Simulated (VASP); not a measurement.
Set up this calculation in VASP 6.6.1, as the native input.

```yaml
Task: single point
Functional: LDA
Potentials_or_basis: VASP PAW LDA potentials, release 64 (Cu, I)
Cutoff: 520 eV
k_mesh: 5 × 5 × 5
Occupations: gaussian, width 0.05 eV
Spin: no spin polarisation
Further_INCAR_settings: ALGO = Normal; EDIFF = 1e-06; NBANDS = 20
```

The structure of CuI2 lies in POSCAR:

```
CuI2
1.0
    0.0000000000      3.5112550600      3.5112550600
    3.5112550600      0.0000000000      3.5112550600
    3.5112550600      3.5112550600      0.0000000000
Cu I
1 2
Direct
    0.0000000000      0.0000000000      0.0000000000
    0.2500000000      0.2500000000      0.2500000000
    0.7500000000      0.7500000000      0.7500000000
```

The cell comes from a database or a generator and needn't be the stable form of this composition.

One way to write it, as run:

INCAR

```
PREC = Accurate ; ENCUT = 520
EDIFF = 1E-6 ; ISMEAR = 0
SIGMA = 0.05 ; LREAL = False
LASPH = True ; NELM = 80
ALGO = Normal ; ISIF = 2
LWAVE = False ; LCHARG = True
LELF = True ; LVHAR = True
NBANDS = 20
```

KPOINTS

```
Automatic mesh
0
Gamma
  5 5 5
```

Potentials or basis: VASP PAW LDA potentials, release 64 (Cu, I).

Run with:

```sh
$ cat potpaw_LDA.64/Cu/POTCAR potpaw_LDA.64/I/POTCAR > POTCAR
$ mpirun -np 1 vasp_std > vasp.out
```

It gave:

| Property | Result |
| --- | --- |
| Pressure | -1.8 GPa |
| Band gap on the k mesh | none (metal or under the smearing width) |

Caveat: an odd number of electrons without spin polarisation forces a metal; a magnetic or distorted state may lie lower; the run has no spin polarisation; semilocal functionals often make such compounds metallic where correlation or magnetic order opens a gap, which also shifts bond lengths.

It took 27 s on 1 thread of Intel(R) Xeon(R) 6975P-C (Granite Rapids), on a shared host, peak memory 0.18 GiB.
